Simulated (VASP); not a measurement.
**Ca(100) in VASP**

Aim: model Ca(100) by a slab and find how far its highest filled level lies below the vacuum.

Method: LDA; plane waves and PAW (Ca_pv), in VASP 6.6.1.

Most raw output is cut from this account.

## 1. Starting point

The cell holds 7 atoms: 7 Ca. Cell: a = 3.946 Å, b = 3.946 Å, c = 34.740 Å, α = 90.0°, β = 90.0°, γ = 90.0°. Vacuum lies along c.

Structure file:

```cif
data_structure
_symmetry_space_group_name_H-M 'P 1'
_symmetry_Int_Tables_number 1
_cell_length_a 3.9457
_cell_length_b 3.9457
_cell_length_c 34.7400
_cell_angle_alpha 90.000
_cell_angle_beta 90.000
_cell_angle_gamma 90.000
_cell_volume 540.84
loop_
_atom_site_label
_atom_site_type_symbol
_atom_site_fract_x
_atom_site_fract_y
_atom_site_fract_z
_atom_site_occupancy
Ca1 Ca 0.00000 0.00000 0.25907 1
Ca2 Ca 0.50000 0.50000 0.33938 1
Ca3 Ca 0.00000 0.00000 0.41969 1
Ca4 Ca 0.50000 0.50000 0.50000 1
Ca5 Ca 0.00000 0.00000 0.58031 1
Ca6 Ca 0.50000 0.50000 0.66062 1
Ca7 Ca 0.00000 0.00000 0.74093 1
```

## 2. Potential and states of the slab

A static run writes the electrostatic potential without exchange and correlation (LVHAR), which is flat in the vacuum and gives the level to count from. The dipole correction cancels the field that unlike faces would set up across the vacuum.

INCAR reads:

```
SYSTEM = Ca
PREC = Normal
ENCUT = 300
EDIFF = 1E-06
NELM = 120
ISMEAR = -1
SIGMA = 0.1
LREAL = .FALSE.
ALGO = Fast
GGA = CA
NBANDS = 46
LORBIT = 11
LWAVE = .FALSE.
LCHARG = .TRUE.
IDIPOL = 3
LDIPOL = .TRUE.
DIPOL = 0.5 0.5 0.5
LVHAR = .TRUE.
LVACPOTAV = .TRUE.
LELF = .TRUE.
NEDOS = 1500
```

POSCAR reads:

```
Ca
1.0
    3.9456558390      0.0000000000      0.0000000000
    0.0000000000      3.9456558390      0.0000000000
    0.0000000000      0.0000000000     34.7400000000
Ca
7
Direct
    0.0000000000      0.0000000000      0.2590673575
    0.5000000000      0.5000000000      0.3393782383
    0.0000000000      0.0000000000      0.4196891192
    0.5000000000      0.5000000000      0.5000000000
    0.0000000000      0.0000000000      0.5803108808
    0.5000000000      0.5000000000      0.6606217617
    0.0000000000      0.0000000000      0.7409326425
```

KPOINTS reads:

```
Automatic mesh
0
Gamma
14 14 1
0 0 0
```

KPOINTS_OPT reads:

```
Line mode
14
Line-mode
Reciprocal
  0.50000000   0.50000000   0.00000000 M
  0.00000000   0.00000000   0.00000000 GAMMA

  0.00000000   0.00000000   0.00000000 GAMMA
  0.00000000   0.50000000   0.00000000 X

  0.00000000   0.50000000   0.00000000 X
  0.50000000   0.50000000   0.00000000 M
```

The projector-augmented-wave data sets are Ca_pv (LDA family, release 64).

On the command line:

```
> mpirun -np 2 vasp_std
```

Elapsed: 4.8 min, on 2 MPI ranks of AMD EPYC 7R43, shared host; peak memory 0.65 GiB.

This step gave:

* electronic cycles: 25
* electrons: 56
* free energy (TOTEN): -14.39 eV
* energy at zero smearing: -14.24 eV
* Fermi energy: -0.1238 eV
* metallic: yes
* DOS at the Fermi level: 8.980 states/eV/cell
* dipole moment: 0, 0, 0 e·Å
* vacuum levels: 2.784, 2.784 eV
* work functions of the upper and lower face: 2.908, 2.908 eV

Electronic bands along the path, in eV, zero at the Fermi level; # counts the bands kept:

```tsv
point	#4	#5	#6	#7	#8	#9	#10	#11
M	-0.19	0.02	0.06	0.17	0.50	0.50	0.51	0.51
0.54 of the way	-1.65	-1.04	-0.43	0.03	0.64	0.65	0.66	0.67
Γ	-2.67	-2.00	-1.31	-0.72	0.45	0.48	0.54	0.61
0.54 of the way	-1.98	-1.35	-0.70	-0.13	0.19	0.29	0.48	0.64
X	-1.28	-1.13	-1.04	-0.94	-0.11	0.08	0.08	0.38
0.46 of the way	-0.85	-0.64	-0.57	-0.38	-0.05	0.17	0.20	0.45
M	-0.19	0.02	0.06	0.17	0.50	0.50	0.51	0.51
```

The density of states by energy, zero at the Fermi level; read off at these points; values in states/eV/cell:

```tsv
energy (eV)	total	Ca p	Ca d
-4.50	8.3e-4	0	0
-4.00	0.134	8.2e-4	0
-3.50	1.04	0.0182	0.00221
-3.00	1.81	0.06	0.0131
-2.50	2.49	0.120	0.0457
-2.00	3.11	0.191	0.121
-1.50	3.92	0.272	0.285
-1.00	5.20	0.350	0.696
-0.50	6.02	0.405	1.27
0.00	8.98	0.894	2.31
0.50	17.0	1.09	7.09
0.67	19.7	1.20	8.75
1.00	15.0	0.867	7.39
1.50	13.9	0.482	8.18
1.74	15.5	0.487	9.71
2.00	12.3	0.193	8.73
2.24	12.8	0.112	9.77
2.50	7.60	0.0808	5.84
3.00	0.492	0.00909	0.365
3.50	0.00283	0	0.00152
4.00	0	0	0
```

The planar average of the electrostatic potential oscillates, so the rows of the table below give means over windows of 2.78 Å about each position, cut where the curve ends. Its maxima inside the range that stand out by 2 % of the span (Å: eV): 10.4: 1.04, 13.2: 0.966, 16.0: 0.974, 18.8: 0.974, 21.5: 0.966, 24.3: 1.04. Its minima: 9.0: -5.57, 11.8: -5.23, 14.6: -5.27, 17.4: -5.27, 20.1: -5.27, 22.9: -5.23, 25.7: -5.57.

Zero at the Fermi level. Planar average of the electrostatic potential against height; means over each step:

```tsv
height (Å)	planar average of the electrostatic potential (eV)
1.39	2.91
4.17	2.90
6.95	1.74
9.73	-2.03
12.51	-1.88
15.29	-1.89
18.07	-1.90
20.85	-1.90
23.63	-1.86
26.41	-1.71
29.19	2.80
31.97	2.91
```

Density of states in the PAW spheres, an atom over height of the layer and energy from the Fermi level.

Ten even steps from '0' (0.00 states/eV) to '9' (1.17 states/eV), each cell a mean:
```
9777779
4444444
2333332
2222222
2222222
1111111
1111111
1111111
0000000
0000000
0000000
0000000
0000000
0000000
0000000
0000000
0000000
0000000
0000000
0000000
0000000
0000000
```
Columns: height of the layer (Å) from 9 to 25.7; rows upwards: energy from the Fermi level (eV) from -7.9 to 0.5.

Force by atom:

```tsv
atom	x (eV/Å)	y (eV/Å)	z (eV/Å)	size
Ca1	0.000	0.000	0.288	0.288
Ca2	0.000	0.000	-0.085	0.085
Ca3	0.000	0.000	-0.002	0.002
Ca4	0.000	0.000	0.000	0.000
Ca5	0.000	0.000	0.002	0.002
Ca6	0.000	0.000	0.085	0.085
Ca7	0.000	0.000	-0.288	0.288
```

ELF in the ca plane at fractional y = 0.000, with atoms of Ca within 0.2 Å of it. It is the smooth field of the valence electrons, not physical close to the nuclei.

Ten even steps from '0' (0.00) to '9' (0.62), each cell a mean:
```
02522799997225101432599998414300351023210000
44314899998313444422699999622444530123210000
32126888888621232125888888742233211343210000
12368877778863212357877778875322245653210000
56788876678887555688876567888777788763210000
34578876678875333578876667887544567753210000
21147888888741121136888788862122113443210000
44215899998412444313799999622344421233210000
13423899997324312432699999514422441123210000
01532799997235000341599998424200252013210000
```
Columns run along c (16.0 Å, from fractional 0.42 to 0.88 of the cell), rows up along a (3.9 Å). Atoms in or near the plane, at fractional coordinates: Ca at (0.58, 0.00), Ca at (0.74, 0.00).

Electrostatic potential energy in the ca plane at fractional y = 0.000, with atoms of Ca within 0.2 Å of it. With pseudopotentials it is smooth inside the atoms' cores, unlike the true potential.

Ten even steps from '0' (-38 eV) to '9' (3 eV), each cell a mean:
```
01479999999974100378999999986200157899999999
24689999999986423689999999987533478999999999
77899999999998777889999999998777789999999999
89999999999999988999999999999988899999999999
99999999999999999999999999999999999999999999
99999999999999999999999999999999999999999999
88999999999998888899999999999888889999999999
56789999999987655789999999998655678999999999
02589999999985201478999999986310368899999999
00479999999974000268999999985100157899999999
```
Columns run along c (16.0 Å, from fractional 0.42 to 0.88 of the cell; values clipped at the 3rd and 97th percentile), rows up along a (3.9 Å). Atoms in or near the plane, at fractional coordinates: Ca at (0.58, 0.00), Ca at (0.74, 0.00).

Valence density in the ca plane at fractional y = 0.000, with atoms of Ca within 0.2 Å of it. It is the smooth field of the valence electrons, not physical close to the nuclei.

Ten steps, logarithmic in the rise over the least value, from '0' (0.0 e/Å³) to '9' (4.3 e/Å³), each cell a mean:
```
98631111111136899742111111125899852000000000
76421111111124677521111111123577631000000000
33211111111112333211111111112233211000000000
11111111111111111111111111111111110000000000
11111111111111111111111111111111110000000000
11111111111111111111111111111111110000000000
22111111111111222111111111111222211000000000
54311111111113455321111111112455421000000000
87521111111125788631111111124788741000000000
99631111111136999742111111125899852000000000
```
Columns run along c (16.0 Å, from fractional 0.42 to 0.88 of the cell), rows up along a (3.9 Å). Atoms in or near the plane, at fractional coordinates: Ca at (0.58, 0.00), Ca at (0.74, 0.00).

The map of layer states is cut here 0.5 eV above the Fermi level, so it leaves out the states above that.

The vacuum level lies 2.91 eV above the Fermi level at the upper face; both faces agree, as the slab has next to no dipole.

The program found no field-free point at its default tolerance, but its printed level agrees with the flat part of the planar average.

On this mesh the fine structure of the density of states is sampling noise, and high empty states may be cut by the number of bands.

## 3. The slab in a field, field -0.05

A field across the slab, with the atoms held, gives the electronic response: the dipole changes linearly with the field, and the energy has a linear term from the slab's own dipole and a quadratic one from its polarisability.

INCAR reads:

```
SYSTEM = Ca
PREC = Normal
ENCUT = 300
EDIFF = 1E-06
NELM = 120
ISMEAR = -1
SIGMA = 0.1
LREAL = .FALSE.
ALGO = Fast
GGA = CA
NBANDS = 35
LORBIT = 11
LWAVE = .FALSE.
LCHARG = .FALSE.
KPAR = 2
IDIPOL = 3
LDIPOL = .TRUE.
DIPOL = 0.5 0.5 0.5
EFIELD = -0.05
LVHAR = .TRUE.
```

POSCAR is that of step 2.

KPOINTS is that of step 2.

On the command line:

```
> mpirun -np 2 vasp_std
```

Elapsed: 5.1 min, on 2 MPI ranks; peak memory 0.6 GiB; 10 min of CPU time.

This step gave:

```yaml
electronic_cycles: 84
fermi_energy: -0.1234 eV
dipole_moment: 0, 0, -0.09327 e·Å
```

The planar average of the electrostatic potential oscillates, so the rows of the table below give means over windows of 2.78 Å about each position, cut where the curve ends. Its maxima inside the range that stand out by 2 % of the span (Å: eV): 5.3: 2.82, 10.4: 1.04, 13.2: 0.966, 16.0: 0.974, 18.8: 0.974, 21.5: 0.966, 24.3: 1.04, 34.3: 3.21. Its minima: 0.5: 2.60, 9.0: -5.57, 11.8: -5.23, 14.6: -5.27, 17.4: -5.27, 20.1: -5.27, 22.9: -5.23, 25.7: -5.57.

Zero at the Fermi level. Table of planar average of the electrostatic potential by height; means over each step:

```tsv
height (Å)	planar average of the electrostatic potential (eV)
1.39	2.67
4.17	2.78
6.95	1.73
9.73	-2.03
12.51	-1.88
15.29	-1.89
18.07	-1.89
20.85	-1.90
23.63	-1.86
26.41	-1.71
29.19	2.86
31.97	3.10
```

Force by atom:

```tsv
atom	x (eV/Å)	y (eV/Å)	z (eV/Å)	size
Ca1	0.000	0.000	0.287	0.287
Ca2	0.000	0.000	-0.085	0.085
Ca3	0.000	0.000	-0.002	0.002
Ca4	0.000	0.000	0.000	0.000
Ca5	0.000	0.000	0.002	0.002
Ca6	0.000	0.000	0.086	0.086
Ca7	0.000	0.000	-0.289	0.289
```

VASP counts the dipole in electrons times Å, so a positive number points the physical dipole along −c. A positive EFIELD is likewise a physical field along −c.

Energy at zero smearing: -14.24435 eV.

## 4. The slab in a field, field 0.05

Edit INCAR of step 3 so:

```diff
@@ -18,3 +18,3 @@
 DIPOL = 0.5 0.5 0.5
-EFIELD = -0.05
+EFIELD = 0.05
 LVHAR = .TRUE.
```

POSCAR is that of step 3.

KPOINTS is that of step 3.

On the command line:

```
> mpirun -np 2 vasp_std
```

The job ended after 4.9 min (2 MPI ranks; peak memory 0.6 GiB).

This step gave:

| Property | Result |
| --- | --- |
| electronic cycles | 78 |
| Fermi energy | -0.123 eV |
| dipole moment | 0, 0, 0.09344 e·Å |

The planar average of the electrostatic potential oscillates, so the rows of the table below give means over windows of 2.78 Å about each position, cut where the curve ends. Its maxima inside the range that stand out by 2 % of the span (Å: eV): 0.5: 3.21, 10.4: 1.04, 13.2: 0.966, 16.0: 0.975, 18.8: 0.974, 21.5: 0.966, 24.3: 1.04, 29.4: 2.82. Its minima: 9.0: -5.57, 11.8: -5.23, 14.6: -5.27, 17.4: -5.27, 20.1: -5.27, 22.9: -5.23, 25.7: -5.57, 34.3: 2.60.

Zero at the Fermi level. The planar average of the electrostatic potential by height; means over each step:

```tsv
height (Å)	planar average of the electrostatic potential (eV)
1.39	3.14
4.17	3.02
6.95	1.75
9.73	-2.03
12.51	-1.88
15.29	-1.89
18.07	-1.89
20.85	-1.90
23.63	-1.86
26.41	-1.71
29.19	2.75
31.97	2.72
```

Force by atom:

```tsv
atom	x (eV/Å)	y (eV/Å)	z (eV/Å)	size
Ca1	0.000	0.000	0.289	0.289
Ca2	0.000	0.000	-0.087	0.087
Ca3	0.000	0.000	-0.002	0.002
Ca4	0.000	0.000	0.000	0.000
Ca5	0.000	0.000	0.002	0.002
Ca6	0.000	0.000	0.085	0.085
Ca7	0.000	0.000	-0.287	0.287
```

Energy at zero smearing: -14.24430 eV.

## 5. The slab in a field, field 0.1

Edit INCAR of step 4 so:

```diff
@@ -18,3 +18,3 @@
 DIPOL = 0.5 0.5 0.5
-EFIELD = 0.05
+EFIELD = 0.1
 LVHAR = .TRUE.
```

POSCAR is that of step 4.

KPOINTS is that of step 4.

On the command line:

```
> mpirun -np 2 vasp_std
```

Run time: 7.7 min. Hardware: 2 MPI ranks; peak memory 0.59 GiB.

The electronic loop did not meet EDIFF within NELM cycles, so this run is left out of the comparison.

## 6. Putting the energies together

This step: slab, LDA; plane waves and PAW (VASP 6.6.1).

No new run; the numbers come from the runs before.

Numbers from this step:

| Item | Value |
| --- | --- |
| polarisability per area of the slab or monolayer | 1.727 Å |

VASP counts both for electrons: a positive EFIELD is a field along -c, and a positive dipole, in electrons times A, points along -c. Field, by row:

```tsv
EFIELD (eV/Å)	dipole along z (e Å)	energy change (eV)
-0.05	-0.09327	-0.002796
0	0	0
0.05	0.09344	-0.00274
```

The polarisability is the slope of the dipole against the field, as a volume for each unit of area.

## 7. Results

```yaml
work_function_of_the_clean_slab: 2.91 eV
polarisability_per_area_of_the_slab_or_monolayer: 1.73 Å
```

The work function is 2.91 eV at both faces. No atom was relaxed. The cell in the plane was kept as given and was not relaxed here.

[Lines on the potential files, build, host, timing and source positions are cut from VASP's logs without a mark.]

[Logs are printed without paths, hosts, clocks, repeated set-up lines and the standing remarks that a program may print on its own settings, such as how far it seeks lower states.]

[Hosts, paths, dates, database ids (printed as entryN), source tags and the programs' standing remarks are cut or masked in the printed files.]

[Runs that stopped without an error message from VASP are left out.]

[In band tables of VASP the shares of atoms and orbitals are scaled to a sum of 1 inside the atoms' spheres.]
